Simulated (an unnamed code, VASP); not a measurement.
**GeH (H-GeGe-H chair, 1 layer) in two plane-wave programs**

One calculation is typed for both programs; each brings its own data sets. How far apart do they land? Of the first pair: The structure shown is the start of the unnamed-code relaxation below; VASP solves that cell, so the two are compared at the walk's first step.

Main program and level: unnamed code; plane waves, with VASP 6.6.1 beside it; PBE.

**1. Set-up**

The cell holds 4 atoms: 2 H and 2 Ge. Cell: a = 3.960 Å, b = 3.960 Å, c = 19.820 Å, α = 90.0°, β = 90.0°, γ = 120.0°. Vacuum lies along c.

**2. The unnamed code: relaxation, PBE**

The unnamed code runs on its default PAW (the set named soft_2) files.

The two programs are compared at the cell with which this relaxation starts, whose forces are those of its first step.

File input.yaml:

```yaml
crystal:
  lattice:
    - [3.96, 0.0, 0.0]
    - [-1.98, 3.429460599, 0.0]
    - [0.0, 0.0, 19.82]
  atoms:
    - { symbol: H, position: [0.6666666667, 0.3333333333, 0.4036326942] }
    - { symbol: Ge, position: [0.6666666667, 0.3333333333, 0.4798183653] }
    - { symbol: Ge, position: [0.3333333333, 0.6666666667, 0.5201816347] }
    - { symbol: H, position: [0.3333333333, 0.6666666667, 0.5963673058] }
kpoints:
  mp_grid: { grid: [12, 12, 1] }
hamiltonian:
  xc: pbe
scf:
  occupations: { method: fermi_dirac, width: 0.05 }
  convergence: { dr2_threshold: 1.0e-08 }
efield:
  axis: 3
  dipole_correction: true
  ramp_position: 0.97
  ramp_width: 0.04
relax:
  f_tol: 0.01
  cell: { fix: [c, alpha, beta] }
output:
  write_potential: true
  write_density: true
  volumetric_format: npy
```

Launch:

```sh
$ dft run input.yaml --threads 4 --pin off --max-ram 8192MiB --backend cpu --events-out ev --progress --plain --runs-dir out
```

Numbers of over 12 decimals in the logs are rounded to 6 here.

Output:

```text
Warning: relax.cell: scf.convergence.dr2_threshold = 1e-8 eV is looser than the 4e-10 eV advised for a relaxation that steers and ends on the stress (1e-10 eV for each atom of the cell: 4). What an SCF threshold leaves in a stress goes as its square root, and in the free energy as the threshold itself, and one threshold admits the most on a small cell: [figures from the program's tests cut] Set scf.convergence.dr2_threshold to 4e-10 eV or tighter. The threshold is an SCF's pass mark: one that does not reach it within its budget of iterations ends unconverged, or closes short of it on a stop that the run arms, and scf.convergence.dr2_threshold's page says what that costs each kind of run
Engine: dft, aarch64-unknown-linux-gnu
Pseudopotentials: kind: paw
Pseudopotential: H, paw, valence charge 1, recommended cutoff 420 eV (normal), H.paw
Pseudopotential: Ge, paw, valence charge 14, recommended cutoff 420 eV (normal), Ge.paw
Functional definition: PBE
  parameter kappa = 0.804
  parameter beta = 0.066725
  exchange = pbe_x(kappa = kappa, mu = beta*pi^2/3)
  correlation = pbe_c(beta = beta)
Crystal: 4 atoms, lattice volume = 269.169 Å³
Basis set: ecut = 420 eV, 5299 PW (Γ), exchange–correlation on 54×54×270 points (8 copies of the dense FFT grid, shifted against one another)
Bands: 19, of which v1, the nominal top of the filled ones, is band 15 counted from 1 (14 counted from 0)
Symmetry: 6 space group operations
k-points: 19 of 144 (time reversal used)
Non-local potential: H, projectors of the file, l = 0: 2, l = 1: 1
Non-local potential: Ge, projectors of the file, l = 0: 2, l = 1: 2, l = 2: 3, l = 3: 1
PAW form: soft (Blöchl's): semilocal exchange-correlation on the pseudo side does not see the compensation charge
PAW one-centre angular grid: H, 110 points (default); XC on 64 Gauss nodes
PAW one-centre angular grid: Ge, 590 points (default); XC on 64 Gauss nodes
Initial density: superposition of atomic densities (neutral atoms: chi_scale 0, normalization atom), corrected by the library's trained network
Initial wavefunctions: pseudopotential atomic-orbital guess
Functional: x = pbe(κ = 0.804, μ = 0.219515), c = pbe(β = 0.066725)
SCF iter   1: F=—  HF=-8621.246582 eV  |F-HF|=—  |Δ(HF+E_count)|=         —  Δρ=7.60e-4  dr2=5.16e-3  ethr=1.77e-3  p=-0.000 e·Å  D=-5.63e-5 V/Å  ΔV_dip=0.00 eV  dr2_dipole=6.90e-9  V_vac-E_F(+/−)=4.16/4.15 eV  ⟨swp⟩=6.3  Hψ=1895  notcnv=0
efield: sawtooth ramp at fractional position 0.9700 (set: `efield.ramp_position`, or a place that a band, a saddle search or an elastic batch's reference lends), width 0.0400; the density the first Hamiltonian is built on has a dipole p = -0.000 e·Å; the dipole correction subtracts the counter field D = -5.63e-5 V/Å, which shifts the + side's vacuum level by +0.00 eV against the − side's; the planar-averaged density in the ramp window peaks in size at 1.3e-5 e/Å³
preconditioner: auto → Resta (q_TF=auto, 1.893 Å⁻¹)  ε∞=1.6  [insulator: Δε(μ)=1.456 eV  Ē_g=9.331 eV  σ=0.050 eV  W_gap=1.00  n_scr=28 (ndim 8)  ℏωp=7.2 eV  f_vac=0.734  D(μ)=0.00/eV (n_scr^D=0)  ε∞_Penn≈1.6  vacuum switching on, ρ_ref=6.3e-3 e/Å³]
SCF iter   2: F=—  HF=-8621.245306 eV  |F-HF|=—  |Δ(HF+E_count)|=   1.28e-3  Δρ=4.49e-4  dr2=1.08e-3  ethr=1.72e-5  p=-0.000 e·Å  D=-1.30e-5 V/Å  ΔV_dip=0.00 eV  dr2_dipole=1.61e-11  V_vac-E_F(+/−)=3.97/3.97 eV  ⟨swp⟩=2.0  Hψ=870  notcnv=0
SCF iter   3: F=—  HF=-8621.246008 eV  |F-HF|=—  |Δ(HF+E_count)|=   7.02e-4  Δρ=1.55e-4  dr2=1.79e-4  ethr=3.62e-6  p=-0.000 e·Å  D=-6.70e-6 V/Å  ΔV_dip=0.00 eV  dr2_dipole=2.19e-9  V_vac-E_F(+/−)=3.89/3.89 eV  ⟨swp⟩=2.0  Hψ=691  notcnv=0
SCF iter   4: F=—  HF=-8621.246504 eV  |F-HF|=—  |Δ(HF+E_count)|=   4.96e-4  Δρ=6.87e-5  dr2=1.16e-5  ethr=5.96e-7  p=0.000 e·Å  D=2.09e-5 V/Å  ΔV_dip=-0.00 eV  dr2_dipole=1.35e-9  V_vac-E_F(+/−)=3.83/3.83 eV  ⟨swp⟩=2.2  Hψ=532  notcnv=0
SCF iter   5: F=—  HF=-8621.246513 eV  |F-HF|=—  |Δ(HF+E_count)|=   9.00e-6  Δρ=9.16e-6  dr2=2.86e-7  ethr=3.85e-8  p=-0.000 e·Å  D=-1.48e-5 V/Å  ΔV_dip=0.00 eV  dr2_dipole=1.43e-8  V_vac-E_F(+/−)=3.82/3.82 eV  ⟨swp⟩=2.0  Hψ=656  notcnv=0
SCF iter   6: F=—  HF=-8621.246527 eV  |F-HF|=—  |Δ(HF+E_count)|=   1.45e-5  Δρ=5.22e-6  dr2=4.13e-7  ethr=9.52e-10  p=0.000 e·Å  D=7.75e-5 V/Å  ΔV_dip=-0.00 eV  dr2_dipole=8.67e-8  V_vac-E_F(+/−)=3.82/3.82 eV  ⟨swp⟩=2.0  Hψ=646  notcnv=0
SCF iter   7: F=-8621.246527 eV  HF=-8621.246527 eV  |F-HF|=1.81e-8  |Δ(HF+E_count)|=   8.30e-8  Δρ=1.44e-6  dr2=4.57e-9  ethr=3.33e-11  p=0.000 e·Å  D=8.20e-6 V/Å  ΔV_dip=-0.00 eV  dr2_dipole=3.03e-10  V_vac-E_F(+/−)=3.82/3.82 eV  ⟨swp⟩=7.0  Hψ=2317  notcnv=0
[...]
Initial wavefunctions: pseudopotential atomic-orbital guess (no wavefunctions were taken with the density)
iter 1 solved again at ethr=6.08e-7 eV; its pass at ethr=3.10e-3 eV (dr2=1.82e-4 eV) is discarded
SCF iter   1: F=—  HF=-8621.274369 eV  |F-HF|=—  |Δ(HF+E_count)|=         —  Δρ=6.58e-4  dr2=5.54e-5  ethr=6.08e-7  p=-0.000 e·Å  D=-3.29e-6 V/Å  ΔV_dip=0.00 eV  dr2_dipole=3.58e-10  V_vac-E_F(+/−)=4.42/4.42 eV  ⟨swp⟩=2.5  Hψ=2714  notcnv=0
efield: sawtooth ramp at fractional position 0.9700 (set: `efield.ramp_position`, or a place that a band, a saddle search or an elastic batch's reference lends), width 0.0400; the density the first Hamiltonian is built on has a dipole p = -0.000 e·Å; the dipole correction subtracts the counter field D = -3.29e-6 V/Å, which shifts the + side's vacuum level by +0.00 eV against the − side's; the planar-averaged density in the ramp window peaks in size at 6.3e-7 e/Å³
preconditioner: auto → Resta (q_TF=auto, 1.875 Å⁻¹)  ε∞=1.6  [insulator: Δε(μ)=0.998 eV  Ē_g=9.049 eV  σ=0.050 eV  W_gap=1.00  n_scr=28 (ndim 8)  ℏωp=7.0 eV  f_vac=0.735  D(μ)=0.00/eV (n_scr^D=0)  ε∞_Penn≈1.6  vacuum switching on, ρ_ref=5.9e-3 e/Å³]
SCF iter   2: F=—  HF=-8621.296967 eV  |F-HF|=—  |Δ(HF+E_count)|=   2.26e-2  Δρ=3.30e-4  dr2=9.23e-6  ethr=1.85e-7  p=0.000 e·Å  D=3.67e-6 V/Å  ΔV_dip=-0.00 eV  dr2_dipole=1.72e-10  V_vac-E_F(+/−)=4.43/4.43 eV  ⟨swp⟩=2.8  Hψ=551  notcnv=0
SCF iter   3: F=—  HF=-8621.306621 eV  |F-HF|=—  |Δ(HF+E_count)|=   9.65e-3  Δρ=1.52e-4  dr2=4.52e-6  ethr=3.08e-8  p=-0.000 e·Å  D=-1.56e-6 V/Å  ΔV_dip=0.00 eV  dr2_dipole=1.09e-10  V_vac-E_F(+/−)=4.43/4.43 eV  ⟨swp⟩=3.0  Hψ=572  notcnv=0
SCF iter   4: F=—  HF=-8621.310694 eV  |F-HF|=—  |Δ(HF+E_count)|=   4.07e-3  Δρ=1.73e-5  dr2=3.26e-7  ethr=1.51e-8  p=0.000 e·Å  D=1.54e-5 V/Å  ΔV_dip=-0.00 eV  dr2_dipole=4.32e-9  V_vac-E_F(+/−)=4.42/4.42 eV  ⟨swp⟩=3.8  Hψ=811  notcnv=0
SCF iter   5: F=—  HF=-8621.310774 eV  |F-HF|=—  |Δ(HF+E_count)|=   8.04e-5  Δρ=4.48e-6  dr2=4.07e-8  ethr=1.09e-9  p=-0.000 e·Å  D=-1.40e-5 V/Å  ΔV_dip=0.00 eV  dr2_dipole=4.49e-9  V_vac-E_F(+/−)=4.42/4.42 eV  ⟨swp⟩=2.0  Hψ=691  notcnv=0
SCF iter   6: F=—  HF=-8621.310783 eV  |F-HF|=—  |Δ(HF+E_count)|=   8.53e-6  Δρ=1.29e-6  dr2=1.35e-8  ethr=3.33e-11  p=0.000 e·Å  D=1.18e-5 V/Å  ΔV_dip=-0.00 eV  dr2_dipole=2.47e-9  V_vac-E_F(+/−)=4.42/4.42 eV  ⟨swp⟩=12.6  Hψ=2593  notcnv=0
SCF iter   7: F=-8621.310784 eV  HF=-8621.310784 eV  |F-HF|=1.10e-7  |Δ(HF+E_count)|=   6.95e-7  Δρ=4.93e-7  dr2=8.83e-10  ethr=3.33e-11  p=-0.000 e·Å  D=-1.04e-6 V/Å  ΔV_dip=0.00 eV  dr2_dipole=7.13e-11  V_vac-E_F(+/−)=4.42/4.42 eV  ⟨swp⟩=9.6  Hψ=2224  notcnv=0
SCF 5 converged in 7 iterations: F = -8621.310784 eV  dr2 = 8.83e-10
relax step   5: F+E_penalty+E_count = -8621.31078367 eV  Δ(F+E_penalty+E_count) = -2.176e-3 eV  max|allowed force component| = 8.105e-3 eV/Å  Δτ_max = 0.0000 Å  P = -0.004 GPa  Ω = 284.459 Å³  fix = [c, alpha, beta]  reactions: c -0.001 GPa  stress off target by 5.82e-3 GPa on what of the cell is left free  SCF on the basis re-selected at this cell (its energy is not comparable with the rows above)  (7 SCF iters)
basis re-selected at this cell: Δ(F+E_penalty+E_count) = -2.176e-3 eV, ΔP = +0.005 GPa vs the last step (what re-selecting the basis moved, of the pressure what is left beyond the Pulay correction that the steps carried, after the strain that the cell walked since its last selection, with what the two solves' SCF thresholds leave and, on support functions, any second-order correction that the steps lacked; it is no measure of the basis error at this ecutwfc). The dense FFT grid was sized anew with the basis: this SCF ran on 30×30×135 points, the steps before it on 27×27×135, so part of this shift can come from that change (see relax.cell in the input reference). [rest of the remark cut]
WARN: The output density's exchange-correlation potential varies sharply where the density is thin. Do not read a vacuum level from v_tot or v_xc, or from such a field of the output density. On a cell that repeats whose density bears no net charge and no dipole along the vacuum's axis use v_es (v_loc + v_h of the components); under efield.dipole_correction with no amplitude use v_es + v_field, which holds any externa [...]
SCF converged after 7 iterations
Free energy (F): -8621.310784 eV
Harris-Foulkes:  -8621.310784 eV  (|F-HF|=1.10e-7)
Internal energy: -8621.310783 eV  (E = F + TS)
E sigma→0 (E₀):  -8621.310783 eV
Entropy (-TS):   -0.000001 eV (-0.000 meV/atom)
Fermi energy:    -2.251731 eV
Dipole field:    D = 0.000008 V/Å  (p = 0.000013 e·Å, saw-weighted, corrected)
Work function:   Φ+ = 4.4188 eV   Φ− = 4.4189 eV
Levels:          The Fermi level and band energies are counted from a zero that moves with the ramp; work functions are not
--- Per-component energies (eV) ---
  E_band       = -608.420130
  E_kinetic    = 248.008895
  E_local      = -19200.154106  (includes V_loc(G=0)·N_el)
  E_nonlocal   = 841.537291
  E_hartree    = 9141.390862
  E_xc         = -167.725225
  E_vxc        = -150.532678  (∫ρ·V_xc dr)
  E_paw        = -4042.362683  (= ΣΔE_a)
  E_vpaw       = -630.059839  (= ΣTr[D̂ρ^β])
  E_aug_tail   = -0.001835  (compensation charges beyond the density's cutoff)
  E_efield     = 0.000000  (sawtooth field / dipole correction)
  E_vefield    = -0.000050  (∫n·V_field dr)
  E_ewald      = 4557.996020
  E_smearing   = -0.000001  (= −TS)
  E_closure    = -0.000000  (closes the sum)
  Σ components = -8621.310784   (vs F -8621.310784, Δ=0.00e0)
--- Forces (eV/Å), atoms counted from 1 ---
  atom   1  H     -0.00000000    -0.00000000    -0.00126128
  atom   2  Ge    -0.00000000     0.00000000     0.00810219
  atom   3  Ge     0.00000000    -0.00000000    -0.00810704
  atom   4  H      0.00000000     0.00000000     0.00125679
  max |Σ_I F_I| component: 9.35e-6 eV/Å
--- Stress (GPa, compression-positive) ---
       -0.005821       0.000000       0.000000
        0.000000      -0.005821      -0.000000
        0.000000      -0.000000      -0.000517
  P = ⅓ Tr σ = -0.0041 GPa (-0.041 kbar)
--- Band table (eV; the first three rows and the last of 19) ---
  k-point 0: bands = [... 11 lower, -8.9538, -5.2094, -2.7760, -2.7760, -1.7687, 1.0784, 1.3565, 1.3565]
  k-point 1: bands = [... 11 lower, -8.9608, -5.2146, -3.6567, -2.9293, -0.9544, 1.1383, 1.1716, 1.6223]
  k-point 2: bands = [... 11 lower, -9.0110, -5.2432, -4.7643, -3.2819, -0.3872, 1.2746, 1.3934, 2.1882]
  k-point 18: bands = [... 11 lower, -11.1465, -5.9464, -5.7776, -5.7776, 1.6048, 1.8083, 1.8083, 3.9663]
--- Relaxed structure (4 steps of the walk, 4 accepted, 1 SCFs on fresh bases) ---
  F+E_penalty+E_count = -8621.31078367 eV   max|allowed force component| = 8.105e-3 eV/Å   (the final SCF, on the basis selected at the relaxed cell)
  cell:  # Å, volume = 284.4591 Å³
    - [4.070922, 0, 0]
    - [-2.035461, 3.525522, 0]
    - [0, 0, 19.82]
  atoms:
    - { symbol: H, position: [0.666667, 0.333333, 0.403158] }
    - { symbol: Ge, position: [0.666667, 0.333333, 0.481444] }
    - { symbol: Ge, position: [0.333333, 0.666667, 0.518556] }
    - { symbol: H, position: [0.333333, 0.666667, 0.596842] }
```

The job ended after 9.1 s (4 threads of Arm Neoverse V2, shared host; peak memory 0.55 GiB).

The column dr2 measures how far the density is from self-consistency, as an energy; F and HF (Harris–Foulkes) agree once it is small.

[end of part 1 of 2]

[Lines on the potential files, build, host, timing and source positions are cut from VASP's logs without a mark.]

[Logs are printed without paths, hosts, clocks, repeated set-up lines and the standing remarks that a program may print on its own settings, such as how far it seeks lower states.]

[Hosts, paths, dates, database ids (printed as entryN), source tags and the programs' standing remarks are cut or masked in the printed files.]

[VASP runs that did not converge can be left out without a line of their own.]
